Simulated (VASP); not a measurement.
Computed with modified Becke-Johnson potential (mBJ) with spin-orbit coupling, VASP's PBE PAW potentials (set 64) (plane waves; VASP).

The input files of a VASP run:

**KPOINTS**
```
Automatic
0
Gamma
5 5 4
```

**KPOINTS_OPT**
```
k-points along high-symmetry lines
15
Line-mode
Reciprocal
  0.000000   0.000000   0.000000 ! GAMMA
  0.500000   0.500000   0.000000 ! S

  0.000000   0.000000   0.000000 ! GAMMA
  0.000000   0.000000   0.500000 ! Z

  0.000000   0.000000   0.000000 ! GAMMA
  0.500000   0.000000   0.000000 ! X

  0.000000   0.000000   0.000000 ! GAMMA
  0.000000   0.500000   0.000000 ! Y

  0.000000   0.000000   0.000000 ! GAMMA
  0.500000   0.000000   0.500000 ! U

  0.000000   0.000000   0.000000 ! GAMMA
  0.000000   0.500000   0.500000 ! T

  0.500000   0.500000   0.000000 ! S
  0.500000   0.500000   0.500000 ! R

  0.000000   0.000000   0.500000 ! Z
  0.500000   0.500000   0.500000 ! R
```

### POSCAR
```
InP
1
    4.1270509346     0.0000000000     0.0000000000
    0.0000000000     4.1270509346     0.0000000000
    0.0000000000     0.0000000000     5.9150633209
In P
2 2
Direct
  0.0000000000   0.0000000000   0.0000000000
  0.5000000000   0.5000000000   0.5000000000
  0.5000000000   0.0000000000   0.2500000000
  0.0000000000   0.5000000000   0.7500000000
```

**INCAR**
```
SYSTEM = InP
PREC = Accurate
ENCUT = 400
EDIFF = 1E-6
NELM = 200
ALGO = Normal
LREAL = .FALSE.
LASPH = .TRUE.
ISMEAR = 0
SIGMA = 0.05
METAGGA = MBJ
LMIXTAU = .TRUE.
LMAXMIX = 4
LWAVE = .FALSE.
LCHARG = .FALSE.
LORBIT = 11
ISIF = 0
LSORBIT = .TRUE.
MAGMOM = 0 0 0 0 0 0 0 0 0 0 0 0
GGA_COMPAT = .FALSE.
```

POTCAR, in this order: In_d P (PBE.64 set). Program: vasp_ncl.

Output

**OUTCAR**
```
 ion  position               nearest neighbor table
   1  0.000  0.000  0.000-   3 2.54   4 2.54   4 2.54   3 2.54
   2  0.500  0.500  0.500-   3 2.54   4 2.54   3 2.54   4 2.54
   3  0.500  0.000  0.250-   1 2.54   2 2.54   2 2.54   1 2.54
   4  0.000  0.500  0.750-   1 2.54   2 2.54   1 2.54   2 2.54
  LATTYP: Found a simple tetragonal cell.
 ALAT       =     4.1270509346
 C/A-ratio  =     1.4332421418
 Subroutine PRICEL returns following result:
  LATTYP: Found a body centered tetragonal cell.
 ALAT       =     4.1270509346
 C/A-ratio  =     1.4332421418
 Subroutine GETGRP returns: Found  8 space group operations
The static configuration has the point symmetry D_2d.
The dynamic configuration has the point symmetry D_2d.
The overall configuration has the point symmetry D_2d.
 Subroutine INISYM returns: Found  8 space group operations
 Subroutine IBZKPT returns following result:
 Found     21 irreducible k-points:

 Following reciprocal coordinates:
            Coordinates               Weight
  0.000000  0.000000  0.000000      1.000000
  0.200000  0.000000  0.000000      4.000000
  0.400000  0.000000  0.000000      4.000000
...
```

OSZICAR:
```
       N       E                     dE             d eps       ncg     rms          rms(c)
DAV:   1     0.953034457965E+03    0.95303E+03   -0.13729E+04  1848   0.156E+03
DAV:   2     0.655321598251E+03   -0.29771E+03   -0.29151E+03  1864   0.418E+02
DAV:   3     0.615621050061E+03   -0.39701E+02   -0.38815E+02  2124   0.181E+02
DAV:   4     0.613379794719E+03   -0.22413E+01   -0.22318E+01  2280   0.427E+01
DAV:   5     0.613254537549E+03   -0.12526E+00   -0.12522E+00  3384   0.836E+00    0.159E+01
DAV:   6     0.613536196369E+03    0.28166E+00   -0.23699E+01  2092   0.506E+01    0.967E+00
DAV:   7     0.609534623267E+03   -0.40016E+01   -0.90460E+01  2288   0.763E+01    0.799E+00
DAV:   8     0.613418641391E+03    0.38840E+01   -0.78229E+00  1884   0.267E+01    0.476E+00
DAV:   9     0.614116783460E+03    0.69814E+00   -0.96694E-01  2040   0.741E+00    0.503E+00
DAV:  10     0.616208243415E+03    0.20915E+01   -0.35167E+00  2048   0.119E+01    0.298E+00
DAV:  11     0.616392323977E+03    0.18408E+00   -0.11329E+00  1920   0.575E+00    0.350E+00
DAV:  12     0.615988965151E+03   -0.40336E+00   -0.48426E-01  1988   0.390E+00    0.567E+00
DAV:  13     0.616750603849E+03    0.76164E+00   -0.39525E-01  1932   0.371E+00    0.177E+00
DAV:  14     0.616883132484E+03    0.13253E+00   -0.10839E-01  2016   0.207E+00    0.124E+00
DAV:  15     0.617008668996E+03    0.12554E+00   -0.78533E-02  2176   0.158E+00    0.973E-01
DAV:  16     0.617029814983E+03    0.21146E-01   -0.99024E-03  2532   0.694E-01    0.907E-01
DAV:  17     0.616988476002E+03   -0.41339E-01   -0.62406E-03  2036   0.494E-01    0.938E-01
DAV:  18     0.617014558005E+03    0.26082E-01   -0.55587E-02  1940   0.117E+00    0.450E-01
DAV:  19     0.617012946320E+03   -0.16117E-02   -0.11073E-02  2136   0.785E-01    0.449E-01
DAV:  20     0.617029453989E+03    0.16508E-01   -0.28404E-03  1956   0.497E-01    0.151E-01
DAV:  21     0.617042188864E+03    0.12735E-01   -0.55309E-04  2048   0.156E-01    0.102E-01
DAV:  22     0.617050336961E+03    0.81481E-02   -0.14636E-03  2148   0.304E-01    0.746E-02
DAV:  23     0.617048066193E+03   -0.22708E-02   -0.24919E-03  2052   0.374E-01    0.607E-02
DAV:  24     0.617054729243E+03    0.66631E-02   -0.75878E-05  2232   0.100E-01    0.433E-02
DAV:  25     0.617054664487E+03   -0.64756E-04   -0.69723E-05  2148   0.786E-02    0.445E-02
DAV:  26     0.617063637625E+03    0.89731E-02   -0.13384E-04  2064   0.643E-02    0.421E-02
DAV:  27     0.617058632208E+03   -0.50054E-02   -0.12874E-04  2136   0.775E-02    0.192E-02
DAV:  28     0.617057728324E+03   -0.90388E-03   -0.51645E-06  2112   0.202E-02    0.204E-02
DAV:  29     0.617058400591E+03    0.67227E-03   -0.23400E-06  1564   0.110E-02    0.106E-02
DAV:  30     0.617058610422E+03    0.20983E-03   -0.16204E-05  2052   0.263E-02    0.149E-02
DAV:  31     0.617057626196E+03   -0.98423E-03   -0.94033E-06  2076   0.266E-02    0.861E-03
DAV:  32     0.617057204001E+03   -0.42219E-03   -0.52122E-07  1244   0.496E-03    0.632E-03
DAV:  33     0.617057086932E+03   -0.11707E-03   -0.50914E-07  1020   0.589E-03    0.406E-03
DAV:  34     0.617056842571E+03   -0.24436E-03   -0.22888E-07   972   0.712E-03    0.108E-03
DAV:  35     0.617056788098E+03   -0.54473E-04   -0.18370E-07   976   0.400E-03    0.110E-03
DAV:  36     0.617056754149E+03   -0.33949E-04   -0.88228E-08   972   0.512E-03    0.574E-04
DAV:  37     0.617056775987E+03    0.21838E-04   -0.14824E-08   972   0.185E-03    0.225E-04
DAV:  38     0.617056792480E+03    0.16493E-04   -0.62782E-09   972   0.624E-04    0.220E-04
DAV:  39     0.617056797856E+03    0.53755E-05   -0.21157E-09   972   0.524E-04    0.302E-04
DAV:  40     0.617056796845E+03   -0.10107E-05   -0.95629E-10   972   0.289E-04    0.364E-04
DAV:  41     0.617056802987E+03    0.61421E-05   -0.11917E-09   960   0.369E-04    0.398E-04
DAV:  42     0.617056796783E+03   -0.62044E-05   -0.14210E-09   960   0.237E-04    0.465E-04
DAV:  43     0.617056784219E+03   -0.12564E-04   -0.16120E-09   960   0.356E-04    0.556E-04
DAV:  44     0.617056774823E+03   -0.93963E-05   -0.59120E-10   936   0.172E-04    0.666E-04
DAV:  45     0.617056781806E+03    0.69834E-05   -0.39794E-10   936   0.138E-04    0.620E-04
DAV:  46     0.617056768678E+03   -0.13128E-04   -0.93364E-10   936   0.375E-04    0.491E-04
DAV:  47     0.617056743642E+03   -0.25036E-04   -0.43977E-10   936   0.173E-04    0.374E-04
DAV:  48     0.617056725711E+03   -0.17932E-04   -0.25521E-10   936   0.113E-04    0.355E-04
DAV:  49     0.617056721547E+03   -0.41633E-05   -0.29207E-10   936   0.141E-04    0.325E-04
DAV:  50     0.617056716989E+03   -0.45588E-05   -0.11712E-10   936   0.132E-04    0.301E-04
DAV:  51     0.617056720068E+03    0.30790E-05   -0.54024E-11   936   0.110E-04    0.265E-04
DAV:  52     0.617056725340E+03    0.52723E-05   -0.25223E-11   936   0.455E-05    0.203E-04
DAV:  53     0.617056734354E+03    0.90137E-05   -0.15614E-11   936   0.503E-05    0.180E-04
DAV:  54     0.617056739560E+03    0.52067E-05   -0.17164E-11   936   0.388E-05    0.157E-04
DAV:  55     0.617056750514E+03    0.10954E-04   -0.16673E-11   936   0.579E-05    0.888E-05
DAV:  56     0.617056751498E+03    0.98410E-06   -0.98471E-12   936   0.277E-05
   1 F= 0.61705675E+03 E0= 0.61705675E+03  d E =-.976147E-12  mag=     0.0000    -0.0000    -0.0000
       N       E                     dE             ncg
       N       E                     dE             ncg
       N       E                     dE             ncg
       N       E                     dE             ncg
       N       E                     dE             ncg
       N       E                     dE             ncg
```

File OUTCAR:
```
------------------------ aborting loop because EDIFF is reached ----------------------------------------
  volume of cell :      100.75
      direct lattice vectors                 reciprocal lattice vectors
     4.127050935  0.000000000  0.000000000     0.242303770  0.000000000  0.000000000
     0.000000000  4.127050935  0.000000000     0.000000000  0.242303770  0.000000000
     0.000000000  0.000000000  5.915063321     0.000000000  0.000000000  0.169059898
  FREE ENERGIE OF THE ION-ELECTRON SYSTEM (eV)
  ---------------------------------------------------
  free  energy   TOTEN  =       617.0567514979 eV

  energy  without entropy=      617.0567514979  energy(sigma->0) =      617.05675150

     CMBJ =    1.0000

     CMBJA=   -0.0120

     CMBJB=    1.0230

     CMBJE=    0.5000

    CMBJ =    1.2229

 total charge

# of ion       s       p       d       tot
------------------------------------------
    1        0.753   0.780   9.922  11.456
    2        0.753   0.780   9.922  11.456
    3        0.998   1.552   0.000   2.551
    4        0.998   1.552   0.000   2.551
--------------------------------------------------
tot          3.502   4.666  19.845  28.012

 magnetization (x)

# of ion       s       p       d       tot
------------------------------------------
    1       -0.000  -0.000   0.000  -0.000
    2       -0.000  -0.000   0.000  -0.000
    3       -0.000   0.000   0.000  -0.000
    4       -0.000   0.000   0.000  -0.000
--------------------------------------------------
tot         -0.000  -0.000   0.000  -0.000

 magnetization (y)

# of ion       s       p       d       tot
------------------------------------------
    1        0.000   0.000  -0.000   0.000
    2        0.000  -0.000  -0.000  -0.000
    3        0.000   0.000   0.000   0.000
    4        0.000   0.000   0.000   0.000
--------------------------------------------------
tot          0.000   0.000  -0.000   0.000

 magnetization (z)

# of ion       s       p       d       tot
------------------------------------------
    1        0.000   0.000   0.000   0.000
    2       -0.000   0.000   0.000  -0.000
    3        0.000  -0.000   0.000  -0.000
    4        0.000  -0.000   0.000  -0.000
--------------------------------------------------
tot          0.000  -0.000   0.000  -0.000

 Ion:    1  E_soc:     -0.0657629

 Ion:    2  E_soc:     -0.0657629

 Ion:    3  E_soc:     -0.0010447

 Ion:    4  E_soc:     -0.0010447
```
(Selected blocks of OUTCAR.)

**OUTCAR**
```
 val. band max:        5.1308242215   @ k =   0.0000   0.0000   0.0000

 cond. band min:       6.7501593706   @ k =   0.0000   0.0000   0.0000


 Fermi energy:         5.3515389332

 k-point     1 :       0.0000    0.0000    0.0000
  band No.  band energies     occupation
      1      -9.8922      1.00000
      2      -9.8922      1.00000
      3      -9.8406      1.00000
      4      -9.8406      1.00000
      5      -9.8370      1.00000
      6      -9.8370      1.00000
      7      -9.7920      1.00000
      8      -9.7920      1.00000
      9      -9.0741      1.00000
     10      -9.0741      1.00000
     11      -9.0564      1.00000
     12      -9.0564      1.00000
     13      -8.9321      1.00000
     14      -8.9321      1.00000
     15      -8.9294      1.00000
     16      -8.9294      1.00000
     17      -8.9235      1.00000
     18      -8.9235      1.00000
     19      -8.8994      1.00000
     20      -8.8994      1.00000
     21      -6.2094      1.00000
     22      -6.2094      1.00000
     23      -3.9706      1.00000
     24      -3.9706      1.00000
     25      -0.3333      1.00000
     26      -0.3333      1.00000
     27       2.9260      1.00000
     28       2.9260      1.00000
     29       3.0095      1.00000
     30       3.0095      1.00000
     31       5.0124      1.00000
     32       5.0124      1.00000
     33       5.1016      1.00000
     34       5.1016      1.00000
     35       5.1308      1.00000
     36       5.1308      1.00000
     37       6.7502      0.00000
     38       6.7502      0.00000
     39       7.6358      0.00000
     40       7.6358      0.00000
     41       8.1485      0.00000
     42       8.1485      0.00000
     43       9.5375      0.00000
     44       9.5375      0.00000

 k-point     2 :       0.2000    0.0000    0.0000
  band No.  band energies     occupation
      1      -9.9120      1.00000
      2      -9.8635      1.00000
      3      -9.8460      1.00000
      4      -9.8432      1.00000
...
```

mBJ is a potential without an energy functional, so only the levels count.

The compound is InP in the zinc blende structure. This cell is a film compressed equally along both in-plane axes, which makes it tetragonal.
